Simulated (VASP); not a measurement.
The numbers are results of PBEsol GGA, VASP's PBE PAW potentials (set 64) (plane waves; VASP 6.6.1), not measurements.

Input for VASP

**POSCAR**
```
ZnS
1
    5.1892242138     0.0000000000     0.0000000000
    0.0000000000     3.6749559523     0.0000000000
    0.0000000000     0.0000000000     3.8795411290
Zn S
2 2
Direct
  0.0000000000   0.0000000000   0.0000000000
  0.5000000000   0.5000000000   0.5000000000
  0.2500000000   0.0000000000   0.5000000000
  0.7500000000   0.5000000000   0.0000000000
```

**INCAR**
```
SYSTEM = ZnS
PREC = Accurate
ENCUT = 500
EDIFF = 1E-6
NELM = 100
ALGO = Normal
LREAL = .FALSE.
LASPH = .TRUE.
ISMEAR = 0
SIGMA = 0.05
GGA = PS
LMAXMIX = 4
LWAVE = .FALSE.
LCHARG = .FALSE.
IBRION = 2
ISIF = 3
NSW = 30
EDIFFG = -0.01
LATTICE_CONSTRAINTS = .FALSE. .FALSE. .TRUE.
```

**KPOINTS**
```
Automatic mesh
0
Gamma
4 6 6
0 0 0
```

POTCAR, in this order: Zn S (PBE.64 set). Program: vasp_std.

Output of the run:

File OUTCAR:
```
 ion  position               nearest neighbor table
   1  0.000  0.000  0.000-   4 2.25   4 2.25   3 2.33   3 2.33
   2  0.500  0.500  0.500-   3 2.25   3 2.25   4 2.33   4 2.33
   3  0.250  0.000  0.500-   2 2.25   2 2.25   1 2.33   1 2.33
   4  0.750  0.500  0.000-   1 2.25   1 2.25   2 2.33   2 2.33
  LATTYP: Found a simple orthorhombic cell.
 ALAT       =     3.6749559523
 B/A-ratio  =     1.0556701031
 C/A-ratio  =     1.4120507242
 Subroutine PRICEL returns following result:
  LATTYP: Found a body centered orthorhombic cell.
 ALAT       =     3.6749559523
 B/A-ratio  =     1.0556701031
 C/A-ratio  =     1.4120507242
 Subroutine GETGRP returns: Found  4 space group operations
The static configuration has the point symmetry C_2v.
The dynamic configuration has the point symmetry C_2v.
 Subroutine INISYM returns: Found  4 space group operations
 Subroutine IBZKPT returns following result:
 Found     48 irreducible k-points:

 Following reciprocal coordinates:
            Coordinates               Weight
  0.000000  0.000000  0.000000      1.000000
  0.250000  0.000000  0.000000      2.000000
...
```

OSZICAR:
```
       N       E                     dE             d eps       ncg     rms          rms(c)
DAV:   1     0.230063760702E+03    0.23006E+03   -0.17580E+04  2112   0.196E+03
DAV:   2     0.582303835302E+01   -0.22424E+03   -0.21887E+03  2214   0.373E+02
DAV:   3    -0.154407573335E+02   -0.21264E+02   -0.21186E+02  2556   0.117E+02
DAV:   4    -0.159158071543E+02   -0.47505E+00   -0.47467E+00  2454   0.182E+01
DAV:   5    -0.159245300377E+02   -0.87229E-02   -0.87217E-02  2560   0.245E+00    0.112E+01
DAV:   6    -0.150721648357E+02    0.85237E+00   -0.22864E+00  2816   0.489E+01    0.841E+00
DAV:   7    -0.151027246948E+02   -0.30560E-01   -0.20158E+00  2166   0.865E+00    0.360E+00
DAV:   8    -0.150819850644E+02    0.20740E-01   -0.80121E-02  2908   0.384E+00    0.124E+00
DAV:   9    -0.150808589493E+02    0.11261E-02   -0.24942E-02  2832   0.236E+00    0.273E-01
DAV:  10    -0.150809482157E+02   -0.89266E-04   -0.99595E-04  2580   0.423E-01    0.181E-01
DAV:  11    -0.150810478389E+02   -0.99623E-04   -0.20457E-04  2400   0.173E-01    0.842E-02
DAV:  12    -0.150810457071E+02    0.21318E-05   -0.38455E-05  2620   0.971E-02    0.138E-02
DAV:  13    -0.150810464459E+02   -0.73882E-06   -0.15990E-06  1622   0.112E-02
   1 F= -.15081046E+02 E0= -.15081046E+02  d E =-.150810E+02
       N       E                     dE             d eps       ncg     rms          rms(c)
DAV:   1    -0.151049886098E+02   -0.23943E-01   -0.54014E+00  2262   0.180E+01    0.147E+00
DAV:   2    -0.151051153321E+02   -0.12672E-03   -0.21626E-01  2832   0.637E+00    0.506E-01
DAV:   3    -0.151026359457E+02    0.24794E-02   -0.10796E-02  2326   0.963E-01    0.326E-01
DAV:   4    -0.151013784929E+02    0.12575E-02   -0.30457E-03  2292   0.494E-01    0.899E-02
DAV:   5    -0.151014004829E+02   -0.21990E-04   -0.79825E-04  2316   0.268E-01    0.621E-02
DAV:   6    -0.151013965267E+02    0.39562E-05   -0.42882E-05  2502   0.586E-02    0.362E-02
DAV:   7    -0.151013916876E+02    0.48391E-05   -0.19802E-05  3136   0.668E-02    0.580E-03
DAV:   8    -0.151013921649E+02   -0.47724E-06   -0.68936E-06  2112   0.304E-02
   2 F= -.15101392E+02 E0= -.15101392E+02  d E =-.203457E-01
       N       E                     dE             d eps       ncg     rms          rms(c)
DAV:   1    -0.151019122338E+02   -0.52055E-03   -0.15310E-01  2280   0.311E+00    0.242E-01
DAV:   2    -0.151019059882E+02    0.62456E-05   -0.61464E-03  2838   0.111E+00    0.882E-02
DAV:   3    -0.151018346490E+02    0.71339E-04   -0.29294E-04  2346   0.159E-01    0.564E-02
DAV:   4    -0.151017974505E+02    0.37198E-04   -0.92690E-05  2280   0.869E-02    0.145E-02
DAV:   5    -0.151017985598E+02   -0.11093E-05   -0.25714E-05  2310   0.479E-02    0.104E-02
DAV:   6    -0.151017984306E+02    0.12928E-06   -0.94684E-07  1148   0.916E-03
   3 F= -.15101798E+02 E0= -.15101798E+02  d E =-.207520E-01
       N       E                     dE             d eps       ncg     rms          rms(c)
DAV:   1    -0.151266855395E+02   -0.24887E-01   -0.67732E-01  2418   0.111E+01    0.115E+00
DAV:   2    -0.151094261203E+02    0.17259E-01   -0.10730E-01  2474   0.675E+00    0.501E-01
DAV:   3    -0.151062298077E+02    0.31963E-02   -0.66888E-03  2384   0.735E-01    0.248E-01
DAV:   4    -0.151052292832E+02    0.10005E-02   -0.11206E-03  2386   0.345E-01    0.836E-02
DAV:   5    -0.151051893435E+02    0.39940E-04   -0.26977E-04  2554   0.240E-01    0.270E-02
DAV:   6    -0.151051949042E+02   -0.55607E-05   -0.89815E-05  2328   0.978E-02    0.117E-02
DAV:   7    -0.151051948949E+02    0.93478E-08   -0.61659E-06  2172   0.422E-02
   4 F= -.15105195E+02 E0= -.15105195E+02  d E =-.339646E-02
       N       E                     dE             d eps       ncg     rms          rms(c)
DAV:   1    -0.151069445538E+02   -0.17496E-02   -0.45086E-02  2430   0.284E+00    0.297E-01
DAV:   2    -0.151057958203E+02    0.11487E-02   -0.71763E-03  2468   0.178E+00    0.129E-01
DAV:   3    -0.151055819975E+02    0.21382E-03   -0.44733E-04  2402   0.195E-01    0.637E-02
DAV:   4    -0.151055143629E+02    0.67635E-04   -0.76944E-05  2360   0.889E-02    0.222E-02
DAV:   5    -0.151055109461E+02    0.34168E-05   -0.17663E-05  2594   0.663E-02    0.741E-03
DAV:   6    -0.151055112253E+02   -0.27926E-06   -0.66801E-06  1940   0.277E-02
   5 F= -.15105511E+02 E0= -.15105511E+02  d E =-.371279E-02
       N       E                     dE             d eps       ncg     rms          rms(c)
DAV:   1    -0.151111675360E+02   -0.56566E-02   -0.17917E-01  2430   0.564E+00    0.590E-01
DAV:   2    -0.151066171024E+02    0.45504E-02   -0.28290E-02  2476   0.349E+00    0.257E-01
DAV:   3    -0.151057698392E+02    0.84726E-03   -0.17605E-03  2388   0.383E-01    0.127E-01
DAV:   4    -0.151055058675E+02    0.26397E-03   -0.29943E-04  2380   0.177E-01    0.438E-02
DAV:   5    -0.151054941946E+02    0.11673E-04   -0.71053E-05  2582   0.128E-01    0.142E-02
DAV:   6    -0.151054956011E+02   -0.14065E-05   -0.25163E-05  2280   0.532E-02    0.608E-03
DAV:   7    -0.151054957090E+02   -0.10790E-06   -0.16233E-06  1122   0.232E-02
   6 F= -.15105496E+02 E0= -.15105496E+02  d E =-.369728E-02
       N       E                     dE             d eps       ncg     rms          rms(c)
DAV:   1    -0.151071568534E+02   -0.16613E-02   -0.48621E-02  2438   0.290E+00    0.310E-01
DAV:   2    -0.151059083660E+02    0.12485E-02   -0.77463E-03  2470   0.187E+00    0.134E-01
DAV:   3    -0.151056817421E+02    0.22662E-03   -0.48713E-04  2396   0.209E-01    0.658E-02
DAV:   4    -0.151056136509E+02    0.68091E-04   -0.83510E-05  2376   0.921E-02    0.240E-02
DAV:   5    -0.151056110713E+02    0.25796E-05   -0.19089E-05  2616   0.714E-02    0.788E-03
DAV:   6    -0.151056116835E+02   -0.61222E-06   -0.77547E-06  1966   0.310E-02
   7 F= -.15105612E+02 E0= -.15105612E+02  d E =-.381325E-02
```

OUTCAR:
```
------------------------ aborting loop because EDIFF is reached ----------------------------------------
  FORCE on cell =-STRESS in cart. coord.  units (eV):
  Direction    XX          YY          ZZ          XY          YZ          ZX
  --------------------------------------------------------------------------------------
  Total        1.7376380      2.5347275     -0.0269207      0.0000000      0.0000000      0.0000000
  in kB       37.5188532     54.7295044     -0.5812691      0.0000000      0.0000000      0.0000000
  external PRESSURE =      30.5556962 kB  Pullay stress =       0.0000000 kB
  volume of cell :       74.20
      direct lattice vectors                 reciprocal lattice vectors
     5.189224214  0.000000000  0.000000000     0.192707033  0.000000000  0.000000000
     0.000000000  3.674955952  0.000000000     0.000000000  0.272112105  0.000000000
     0.000000000  0.000000000  3.891040593     0.000000000  0.000000000  0.257000660
  FREE ENERGIE OF THE ION-ELECTRON SYSTEM (eV)
  ---------------------------------------------------
  free  energy   TOTEN  =       -15.1056116835 eV

  energy  without entropy=      -15.1056116835  energy(sigma->0) =      -15.10561168

 reached required accuracy - stopping structural energy minimisation
```
(Selected blocks of OUTCAR.)

File CONTCAR:
```
ZnS
   1.00000000000000
     5.1892242138000002    0.0000000000000000    0.0000000000000000
     0.0000000000000000    3.6749559522999999    0.0000000000000000
     0.0000000000000000    0.0000000000000000    3.8910405930570104
  Zn              S
     2     2
Direct
     0.0059179452617679    0.0000000000000000    0.0000000000000000
     0.5059179452617678    0.5000000000000000    0.5000000000000000
     0.2440820547382321    0.0000000000000000    0.5000000000000000
     0.7440820547382322    0.5000000000000000    0.0000000000000000
```

The compound is ZnS in the zinc blende structure. This cell is a film held at an in-plane strain of -3 % and -3 %. Symmetry was kept, so distortions that lower it aren't found.
